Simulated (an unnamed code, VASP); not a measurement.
# Cross-check of SnGe between VASP and the unnamed code, part 2 of 2

Aim: how closely do two programs agree when they are given the same cell, functional and k mesh? Of the first pair: The structure shown is the end of the unnamed-code relaxation below.

VASP 6.6.1 and the unnamed code.

So far. Step 3 (VASP: single point, PBEsol, relaxed cell, pair 1): The run ends at a pressure of -0.03 GPa, with forces up to 3.2e-4 eV/Å.

## Step 6: VASP: single point, PBEsol, start cell, pair 2

Level of this step: PBEsol; plane waves and PAW (Ge_d, Sn_d) (VASP).

The same cell, functional, mesh and smearing now go to VASP, with its own data sets.

INCAR

```
SYSTEM = SnGe
PREC = Accurate
ENCUT = 410
EDIFF = 1E-06
NELM = 120
ISMEAR = 0
SIGMA = 0.01
LREAL = .FALSE.
ALGO = Normal
GGA = PS
NBANDS = 20
LORBIT = 11
LWAVE = .FALSE.
LCHARG = .FALSE.
ISIF = 2
LDIPOL = .TRUE.
IDIPOL = 3
DIPOL = 0.5 0.5 0.395
LVHAR = .TRUE.
LASPH = .TRUE.
GGA_COMPAT = .FALSE.
EFERMI = MIDGAP
NELMDL = -8
KPAR = 2
```

POSCAR

```
SnGe
1.0
    4.3500000000      0.0000000000      0.0000000000
   -2.1750000000      3.7672100000      0.0000000000
    0.0000000000      0.0000000000     25.3000000000
Ge Sn
1 1
Direct
    0.3333334218      0.6666668436      0.4100790514
    0.6666667109      0.3333334218      0.3804347826
```

KPOINTS

```
Automatic mesh
0
Gamma
9 9 1
0 0 0
```

PAW data sets: Ge_d and Sn_d (PBE family, release 64).

Started as:

```
mpirun -np 2 vasp_std
```

Numbers of over 12 decimals in the logs are rounded to 6 here.

The log of the run:

```text
[banner, memory and clock lines left out]
running    2 mpi-ranks, on    1 nodes
[...]
[... a notice as in an earlier step ...]

 LDA part: xc-table for (Slater+PW92), standard interpolation
 POSCAR, INCAR and KPOINTS ok, starting setup
[...]
entering main loop
       N       E                     dE             d eps       ncg     rms          rms(c)
DAV:   1     0.148002802446E+03    0.14800E+03   -0.12300E+04   592   0.103E+03
DAV:   2     0.626430223080E+01   -0.14174E+03   -0.13907E+03   576   0.245E+02
DAV:   3    -0.777629598094E+01   -0.14041E+02   -0.14012E+02   668   0.101E+02
DAV:   4    -0.821016428166E+01   -0.43387E+00   -0.43354E+00   568   0.222E+01
[...]
DAV:  23    -0.800721600793E+01   -0.19271E-05   -0.41299E-08   504   0.184E-03    0.120E-04
DAV:  24    -0.800721728257E+01   -0.12746E-05   -0.23682E-08   412   0.737E-04    0.368E-05
DAV:  25    -0.800721763569E+01   -0.35312E-06   -0.65215E-09   456   0.357E-04
   1 F= -.80072176E+01 E0= -.80072176E+01  d E =-.626347E-49
```

OUTCAR, selected parts (step 6):

```text
  Total       -0.7606687     -0.7606685     -0.1200065      0.0000000      0.0000000      0.0000000
  in kB       -2.9395207     -2.9395199     -0.4637518      0.0000000      0.0000000      0.0000000
  external PRESSURE =      -2.1142641 kB  Pullay stress =       0.0000000 kB

 POSITION                                       TOTAL-FORCE (eV/Angst)
 -----------------------------------------------------------------------------------
      0.00000      2.51147     10.37500        -0.000000      0.000000     -0.072825
      2.17500      1.25574      9.62500         0.000000      0.000000      0.072825
 -----------------------------------------------------------------------------------
    total drift:                                0.000000     -0.000517      0.001509

  FREE ENERGIE OF THE ION-ELECTRON SYSTEM (eV)
  ---------------------------------------------------
  free  energy   TOTEN  =        -8.0072176357 eV

  energy  without entropy=       -8.0072176357  energy(sigma->0) =       -8.00721764

[... 1 part as in an earlier step ...]

[... 2 further parts left out ...]
[key lines of the parts left out:]
E-fermi :  -3.1262
```

The run ends at a pressure of -0.21 GPa, with forces up to 0.073 eV/Å.

## Step 7: Differences

What differs besides the data sets and the points named for the pairs above, as far as they apply: the unnamed code takes its cutoff from its data sets, VASP runs at 410 eV. Total energies have different zeros and are not compared.

Forces (eV/Å; atoms numbered as in POSCAR):

```tsv
atom	unnamed code x, y, z	VASP x, y, z
Ge1	0.000, 0.000, -0.074	0.000, 0.000, -0.073
Sn2	0.000, 0.000, 0.074	0.000, 0.000, 0.073
```

The forces differ by 0.8 meV/Å r.m.s., which is 1.8 % of the r.m.s. force of 0.042 eV/Å (both taken over all components). Where the cell holds vacuum, a pressure given here is an average over it and none of the material.

## Step 8: unnamed code: relaxation, PBEsol

This run makes the geometry at which the two programs are then compared.

The structure compared here is the end of the unnamed-code relaxation.

This is the run of step 5 again, met here at its other cell.

## Step 9: VASP: single point, PBEsol, relaxed cell, pair 3

The same cell, functional, mesh and smearing now go to VASP, with its own data sets.

INCAR is that of step 6.

POSCAR

```
SnGe
1.0
    4.2995525570      0.0000000000      0.0000000000
   -2.1497762785      3.7235217393      0.0000000000
    0.0000000000      0.0000000000     25.3000000000
Ge Sn
1 1
Direct
    0.3333333333      0.6666666667      0.4100260410
    0.6666666667      0.3333333333      0.3804877930
```

KPOINTS is that of step 6.

Started as:

```
mpirun -np 2 vasp_std
```

The log of the run:

```text
[... set-up lines as in an earlier step ...]
 entering main loop
       N       E                     dE             d eps       ncg     rms          rms(c)
DAV:   1     0.154750106583E+03    0.15475E+03   -0.12336E+04   592   0.105E+03
DAV:   2     0.672975609335E+01   -0.14802E+03   -0.14531E+03   560   0.248E+02
DAV:   3    -0.782592517584E+01   -0.14556E+02   -0.14529E+02   688   0.101E+02
DAV:   4    -0.824242772369E+01   -0.41650E+00   -0.41613E+00   584   0.213E+01
[...]
DAV:  23    -0.801581495985E+01   -0.15424E-05   -0.33945E-08   496   0.221E-03    0.121E-04
DAV:  24    -0.801581669028E+01   -0.17304E-05   -0.36195E-08   432   0.785E-04    0.400E-05
DAV:  25    -0.801581712180E+01   -0.43151E-06   -0.77013E-09   460   0.388E-04
   1 F= -.80158171E+01 E0= -.80158171E+01  d E =-.957806E-54
```

OUTCAR, selected parts (step 9):

```text
  Total       -0.0729904     -0.0729904     -0.0642329      0.0000000      0.0000000     -0.0000000
  in kB       -0.2887211     -0.2887211     -0.2540800      0.0000000      0.0000000     -0.0000000
  external PRESSURE =      -0.2771741 kB  Pullay stress =       0.0000000 kB

 POSITION                                       TOTAL-FORCE (eV/Angst)
 -----------------------------------------------------------------------------------
     -0.00000      2.48235     10.37366         0.000000     -0.000000      0.001540
      2.14978      1.24117      9.62634        -0.000000      0.000000     -0.001540
 -----------------------------------------------------------------------------------
    total drift:                               -0.000006      0.000002      0.003802

  FREE ENERGIE OF THE ION-ELECTRON SYSTEM (eV)
  ---------------------------------------------------
  free  energy   TOTEN  =        -8.0158171218 eV

  energy  without entropy=       -8.0158171218  energy(sigma->0) =       -8.01581712

[... 1 part as in an earlier step ...]

[... 2 further parts left out ...]
[key lines of the parts left out:]
E-fermi :  -3.0955
```

The run ends at a pressure of -0.03 GPa, with forces up to 0.0015 eV/Å.

## Step 10: Differences

The two programs side by side:

```tsv
quantity	unnamed code	VASP	difference
gap on the k mesh (eV)	0.217	0.216	+0.001
```

A gap on the mesh is an upper bound, since the band edges may lie between its points. Where the cell holds vacuum, a pressure given here is an average over it and none of the material.

## Step 11: Outcome

| Item | Value |
| --- | --- |
| difference in gap on the k mesh (single point, PBEsol, relaxed cell, pair 1) | 0.0015 eV |
| r.m.s. force difference (single point, PBEsol, start cell, pair 2) | 0.76 meV/Å |
| difference in gap on the k mesh (single point, PBEsol, relaxed cell, pair 3) | 0.0014 eV |

**Reading.** The r.m.s. force difference is 0.76 meV/Å (single point, PBEsol, start cell, pair 2), within the 12 meV/Å picked in this series as the mark of a large difference. Such differences can come from data sets, numerical settings and the points named under the comparisons, not from the functional's error against experiment.

[Lines on the potential files, build, host, timing and source positions are cut from VASP's logs without a mark.]

[Logs are printed without paths, hosts, clocks, repeated set-up lines and the standing remarks that a program may print on its own settings, such as how far it seeks lower states.]

[Hosts, paths, dates, database ids (printed as entryN), source tags and the programs' standing remarks are cut or masked in the printed files.]

[VASP runs that did not converge can be left out without a line of their own.]
